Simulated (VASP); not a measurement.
# TiAs (P4/mmm) in VASP: settings compared, part 2 of 2

VASP 6.6.1.

## 5. Relaxation of cell and atoms, PBEsol, target pressure 2 GPa, at which the enthalpy is minimised

This run uses another cell than the first one, of 18.07 Å³/atom.

The input, INCAR:

```
ALGO = Normal
EDIFF = 1E-7
EDIFFG = -0.01
ENCUT = 500
GGA = PS
GGA_COMPAT = False
IBRION = 2
ISIF = 3
ISMEAR = -1
LASPH = True
LCHARG = False
LREAL = False
LWAVE = False
NELM = 120
NELMIN = 4
NSW = 60
PREC = Accurate
PSTRESS = 20.0
SIGMA = 0.05
```

The input, KPOINTS:

```
k-points
0
Gamma
  8 8 9
```

The input, POSCAR:

```
TiAs
1.0
    3.5863300000      0.0000000000      0.0000000000
    0.0000000000      3.5863300000      0.0000000000
    0.0000000000      0.0000000000      2.8093200000
Ti As
1 1
Direct
    0.0000000000      0.0000000000      0.0000000000
    0.5000000000      0.5000000000      0.0000000000
```

Launch:

```
$ cat potpaw_PBE.64/Ti_sv/POTCAR potpaw_PBE.64/As/POTCAR > POTCAR
$ mpirun -np 1 vasp_std > vasp.out
```

It took 2.3 min on 1 thread of Intel Xeon 8481C, shared host; peak memory 0.17 GiB.

It converged, with:

```
Free energy                                                : -13.9674 eV
Relaxed volume                                             : 17.93 Å³/atom
Relaxed cell                                               : a = 3.564 Å, b = 3.564 Å, c = 2.824 Å, α = 90.00°, β = 90.00°, γ = 90.00°
Space group after relaxing (to 0.1 Å)                      : P4/mmm (No. 123)
Energy change on relaxing (the run minimises the enthalpy) : -0.3 meV/atom
Ionic steps                                                : 4
Pressure after relaxing                                    : 2.0 GPa
Band gap on the k mesh                                     : zero (an odd number of electrons rules out a gap without spin polarisation)
```

The path:
```tsv
step	energy change (eV)	largest force (eV/Å)	pressure (GPa)	volume (Å³)
1	0.0000	0.0000	0.74	36.13
2	0.0089	0.0000	3.80	35.39
3	0.0011	0.0000	2.26	35.75
4	-0.0006	0.0000	2.00	35.87
```

Final structure:
```
Ti As
1.0
     3.56367    0.00000    0.00000
     0.00000    3.56367    0.00000
     0.00000    0.00000    2.82437
Ti As
1 1
Direct
  0.00000 0.00000 0.00000
  0.50000 0.50000 0.00000
```

Levels at points of the mesh, in eV from the Fermi level:
| k point | band 4 | band 5 | band 6 | band 7 | band 8 | band 9 | band 10 | band 11 | band 12 |
| --- | --- | --- | --- | --- | --- | --- | --- | --- | --- |
| (0.00, 0.00, 0.00) | -32.93 | -13.37 | -1.79 | -1.60 | -1.29 | -1.29 | 0.28 | 2.08 | 2.08 |
| (0.50, 0.00, 0.00) | -32.93 | -12.14 | -6.56 | -3.40 | -1.25 | 1.10 | 1.35 | 2.14 | 4.31 |
| (0.50, 0.50, 0.00) | -32.93 | -11.97 | -4.72 | -4.72 | -1.39 | 1.60 | 1.73 | 1.73 | 2.00 |

Caveat: the cell is relaxed towards a set pressure, so the run minimises the enthalpy, not the energy; the PAW data sets were made with another functional, which shifts forces and pressure a little; an odd number of electrons without spin polarisation forces a metal; a magnetic or distorted state may lie lower.

## 6. Single point, PBE, non-collinear spin, zero start, spin-orbit coupling

This run uses another cell than the first one, of 18.07 Å³/atom.

The input, INCAR:

```
SYSTEM = TiAs
PREC = Accurate
ENCUT = 500
EDIFF = 1E-6
ISMEAR = -1
SIGMA = 0.05
LREAL = .False.
LASPH = .True.
NELM = 200
ALGO = Normal
ISIF = 2
LWAVE = .False.
LCHARG = .False.
MAGMOM = 0 0 0 0 0 0
LORBIT = 11
LSORBIT = .True.
GGA_COMPAT = .False.
LORBMOM = .True.
LMAXMIX = 4
GGA = PE
NBANDS = 29
```

The input, KPOINTS:

```
regular mesh
0
Gamma
  6 6 7
  0 0 0
```

POSCAR is that of step 5.

Potentials or basis: VASP PAW PBE potentials, release 64 (Ti_sv, As).

Launch:

```
$ cat potpaw_PBE.64/Ti_sv/POTCAR potpaw_PBE.64/As/POTCAR > POTCAR
$ mpirun -np 1 vasp_ncl > vasp.out
```

OUTCAR:

```text
SYSTEM = TiAs
   PREC = Accurate
   ENCUT = 500
   EDIFF = 1E-6
   ISMEAR = -1
   LREAL = .False.
   LASPH = .True.
   NELM = 200
   ISIF = 2
   LORBIT = 11
   LSORBIT = .True.
   GGA = PE

 ion  position               nearest neighbor table
   1  0.000  0.000  0.000-   2 2.54   2 2.54   2 2.54   2 2.54
   2  0.500  0.500  0.000-   1 2.54   1 2.54   1 2.54   1 2.54

  LATTYP: Found a simple tetragonal cell.
 ALAT       =     3.5863300000
 C/A-ratio  =     0.7833411872

  Lattice vectors:

 A1 = (   3.5863300000,   0.0000000000,   0.0000000000)
 A2 = (   0.0000000000,   3.5863300000,   0.0000000000)
 A3 = (   0.0000000000,   0.0000000000,   2.8093200000)

Analysis of symmetry for initial positions (statically):
=====================================================================
 Subroutine PRICEL returns:
 Original cell was already a primitive cell.

 Routine SETGRP: Setting up the symmetry group for a
 simple tetragonal supercell.

 Subroutine GETGRP returns: Found 16 space group operations
 (whereof 16 operations were pure point group operations)
[... 1033 lines left out ...]
     0.0000000     0.0000000     0.0000000     0.0000000     0.0000000     0.0000000     0.0000000
     0.0000000     0.0000000     0.0000000     0.0000000     0.0000000     0.0000000     0.0000000
     0.0000000     0.0000000     0.0000000     0.0000000     0.0000000     0.0000000     0.0000000
     0.0000000     0.0000000     0.0000000     0.0000000     0.0000000     0.0000000     0.0000000
     0.0000000     0.0000000     0.0000000     0.0000000     0.0000000     0.0000000     0.0000000

 Ion:    2  E_soc:     -0.0247866
 l=   1
     0.0000000    -0.0040202    -0.0043304
    -0.0040202     0.0000000    -0.0040202
    -0.0043304    -0.0040202     0.0000000
 l=   2
     0.0000000    -0.0000005     0.0000000    -0.0000005     0.0000045
    -0.0000005     0.0000000    -0.0000084    -0.0000010    -0.0000040
     0.0000000    -0.0000084     0.0000000    -0.0000084     0.0000000
    -0.0000005    -0.0000010    -0.0000084     0.0000000    -0.0000040
     0.0000045    -0.0000040     0.0000000    -0.0000040     0.0000000
 l=   3
     0.0000000     0.0000000     0.0000000     0.0000000     0.0000000     0.0000000     0.0000000
     0.0000000     0.0000000     0.0000000     0.0000000     0.0000000     0.0000000     0.0000000
     0.0000000     0.0000000     0.0000000     0.0000000     0.0000000     0.0000000     0.0000000
     0.0000000     0.0000000     0.0000000     0.0000000     0.0000000     0.0000000     0.0000000
     0.0000000     0.0000000     0.0000000     0.0000000     0.0000000     0.0000000     0.0000000
     0.0000000     0.0000000     0.0000000     0.0000000     0.0000000     0.0000000     0.0000000
     0.0000000     0.0000000     0.0000000     0.0000000     0.0000000     0.0000000     0.0000000

 total charge

# of ion       s       p       d       tot
------------------------------------------
    1        2.186   6.098   2.019  10.303
    2        1.251   1.557   0.051   2.859
--------------------------------------------------
tot          3.437   7.654   2.070  13.161

 magnetization (x)

# of ion       s       p       d       tot
------------------------------------------
    1        0.000   0.000   0.000   0.000
    2        0.000   0.000   0.000   0.000
--------------------------------------------------
tot          0.000   0.000   0.000   0.000

 magnetization (y)

# of ion       s       p       d       tot
------------------------------------------
    1        0.000   0.000   0.000   0.000
    2        0.000   0.000  -0.000   0.000
--------------------------------------------------
tot          0.000   0.000  -0.000   0.000

 magnetization (z)

# of ion       s       p       d       tot
------------------------------------------
    1        0.000   0.000   0.000   0.000
    2        0.000   0.000   0.000   0.000
--------------------------------------------------
tot          0.000   0.000   0.000   0.000
```

OSZICAR:

```text
N       E                     dE             d eps       ncg     rms          rms(c)
DAV:   1     0.178699170862E+03    0.17870E+03   -0.78202E+03  2320   0.123E+03
DAV:   2     0.433079135857E+01   -0.17437E+03   -0.16713E+03  2345   0.377E+02
DAV:   3    -0.130391066398E+02   -0.17370E+02   -0.16678E+02  3493   0.108E+02
DAV:   4    -0.144304061776E+02   -0.13913E+01   -0.13595E+01  3119   0.243E+01
DAV:   5    -0.144789061406E+02   -0.48500E-01   -0.48477E-01  3059   0.365E+00    0.995E+00
DAV:   6    -0.132784258444E+02    0.12005E+01   -0.74256E+00  2801   0.318E+01    0.409E+00
DAV:   7    -0.129877769444E+02    0.29065E+00   -0.11765E+00  2617   0.140E+01    0.251E+00
DAV:   8    -0.129861510955E+02    0.16258E-02   -0.16826E-01  2915   0.456E+00    0.850E-01
DAV:   9    -0.129790825697E+02    0.70685E-02   -0.25873E-02  2676   0.210E+00    0.205E-01
DAV:  10    -0.129795916962E+02   -0.50913E-03   -0.20638E-03  2956   0.474E-01    0.877E-02
DAV:  11    -0.129795591025E+02    0.32594E-04   -0.18436E-04  2748   0.151E-01    0.257E-02
DAV:  12    -0.129795547583E+02    0.43442E-05   -0.16645E-05  3197   0.399E-02    0.149E-02
DAV:  13    -0.129795553404E+02   -0.58212E-06   -0.36972E-06  2462   0.211E-02
   1 F= -.12979555E+02 E0= -.12970599E+02  d E =-.179127E-01  mag=     0.0000    -0.0000     0.0000
```

stdout:

```text
POSCAR found type information on POSCAR TiAs
 POSCAR found :  2 types and       2 ions
 scaLAPACK will be used
 LDA part: xc-table for (Slater+PW92), standard interpolation
 POSCAR, INCAR and KPOINTS ok, starting setup
 FFT: planning ... GRIDC
 FFT: planning ... GRID_SOFT
 FFT: planning ... GRID
 WAVECAR not read
 entering main loop
```

Wall time 89 s (1 thread of Intel Xeon 8481C, shared host); peak memory 0.24 GiB.

Results:

| Property | Result |
| --- | --- |
| Free energy | -12.9796 eV |
| Pressure | 4.6 GPa |
| Net moment | 0.00 μB per cell |
| Valence electrons inside the program's atomic spheres | Ti 10.30; As 2.86 |

Stress tensor (GPa, compression positive):
```
6.46 0.00 0.00
0.00 6.46 0.00
0.00 0.00 1.00
```

Moments on the atoms (μB; x, y, z):
```
Ti  0.00 0.00 0.00
As  0.00 0.00 0.00
```

Caveat: the stress differs along the axes, from 1 to 6 GPa.

## 7. Summary

```tsv
task	level	spin	cell	k mesh	gap on the mesh (eV)	pressure (GPa)
single point	BLYP+D3(BJ)	off	a = 3.576, b = 3.576, c = 2.817 Å, 2 atoms	8 × 8 × 9	none	0.4
relaxation of cell and atoms	revPBE	off	relaxed from a = 3.586, b = 3.586, c = 2.809 Å, 2 atoms	8 × 8 × 9	none	0.0
single point	BLYP+D4	off	a = 3.627, b = 3.627, c = 2.894 Å, 2 atoms	8 × 8 × 9	none	0.4
relaxation of cell and atoms	PBEsol	off	relaxed to 2 GPa from a = 3.586, b = 3.586, c = 2.809 Å, 2 atoms	8 × 8 × 9	none	2.0
single point	PBE	non-collinear, zero start, SOC	a = 3.586, b = 3.586, c = 2.809 Å, 2 atoms	6 × 6 × 7	-	4.6
```

Alike in all rows: potentials or basis VASP PAW PBE potentials, release 64 (Ti_sv, As); cutoff (eV) 500; smearing fermi-dirac 0.05 eV.

Caveats: the PAW data sets were made with another functional, which shifts forces and pressure a little (at least some runs); an odd number of electrons without spin polarisation forces a metal (at least some runs); a magnetic or distorted state may lie lower (at least some runs); the dispersion term is far too large for a dense solid, which distorts pressure and volume (at least some runs); the cell is relaxed towards a set pressure, so the run minimises the enthalpy, not the energy (at least some runs); the stress differs along the axes, from 1 to 6 GPa (at least some runs).

Total energies depend on the potentials used, so only differences within one code and one set of settings carry meaning.
